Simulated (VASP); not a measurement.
A convergence study with VASP on Pt (fcc): one setting is varied, all else stays as given below, so the limit is that of these other settings.

```
CELL_PARAMETERS angstrom
      0.00000     1.96000     1.96000
      1.96000     0.00000     1.96000
      1.96000     1.96000     0.00000
ATOMIC_POSITIONS crystal
  Pt 0.00000 0.00000 0.00000
```

Computed with LDA (Ceperley-Alder, Perdew-Zunger), VASP's LDA PAW potentials (set 64) (plane waves; VASP). The tightest run used: 550 eV cut-off, 26×26×26 Γ-centred mesh, first-order Methfessel-Paxton smearing of 0.10 eV, potentials Pt.

### Question
The settings run are 1×1×1 mesh; 2×2×2 mesh; 3×3×3 mesh; 4×4×4 mesh; 5×5×5 mesh; 6×6×6 mesh; 7×7×7 mesh; 8×8×8 mesh; 9×9×9 mesh; 10×10×10 mesh; 11×11×11 mesh; 12×12×12 mesh; 15×15×15 mesh; 16×16×16 mesh; 17×17×17 mesh; 18×18×18 mesh; 19×19×19 mesh; 20×20×20 mesh; 21×21×21 mesh; 22×22×22 mesh; 23×23×23 mesh; 24×24×24 mesh; 25×25×25 mesh; 26×26×26 mesh. From which on does the energy per atom stay within 0.01 eV/atom of the tightest run?

### Answer
From 11×11×11 mesh on: it is off by 0.0071 there and by no more than 0.01 in any finer run, while 10×10×10 mesh is off by 0.0128.
| setting | E (eV/atom) | pressure (GPa) | irreducible k-points | difference judged (eV/atom) |
|---|---|---|---|---|
| 1×1×1 mesh | -17.4889 | -82.89 | 1 | 9.9888 |
| 2×2×2 mesh | -2.8334 | 62.65 | 3 | 4.6666 |
| 3×3×3 mesh | -6.8511 | 3.95 | 4 | 0.6489 |
| 4×4×4 mesh | -7.6095 | -6.99 | 8 | 0.1095 |
| 5×5×5 mesh | -7.1855 | -0.24 | 10 | 0.3145 |
| 6×6×6 mesh | -7.6127 | -7.96 | 16 | 0.1126 |
| 7×7×7 mesh | -7.4594 | -3.57 | 20 | 0.0406 |
| 8×8×8 mesh | -7.4875 | -5.89 | 29 | 0.0126 |
| 9×9×9 mesh | -7.5319 | -5.68 | 35 | 0.0318 |
| 10×10×10 mesh | -7.4872 | -5.15 | 47 | 0.0128 |
| 11×11×11 mesh | -7.5072 | -5.58 | 56 | 0.0071 |
| 12×12×12 mesh | -7.5023 | -5.01 | 72 | 0.0022 |
| 15×15×15 mesh | -7.5008 | -5.18 | 120 | 0.0007 |
| 16×16×16 mesh | -7.4989 | -5.32 | 145 | 0.0011 |
| 17×17×17 mesh | -7.5034 | -5.25 | 165 | 0.0033 |
| 18×18×18 mesh | -7.4974 | -5.26 | 195 | 0.0027 |
| 19×19×19 mesh | -7.5010 | -5.30 | 220 | 0.0009 |
| 20×20×20 mesh | -7.5025 | -5.26 | 256 | 0.0024 |
| 21×21×21 mesh | -7.4992 | -5.29 | 286 | 0.0008 |
| 22×22×22 mesh | -7.5022 | -5.27 | 328 | 0.0021 |
| 23×23×23 mesh | -7.5000 | -5.24 | 364 | 0.0000 |
| 24×24×24 mesh | -7.4999 | -5.24 | 413 | 0.0002 |
| 25×25×25 mesh | -7.5021 | -5.26 | 455 | 0.0021 |
| 26×26×26 mesh | -7.5001 | -5.28 | 511 | 0.0000 |

Left out are rungs that failed or repeat a setting and relaxations that didn't move; long series are thinned to 24 rows.

The compound is Pt in the fcc structure. The cell was not relaxed at this level.
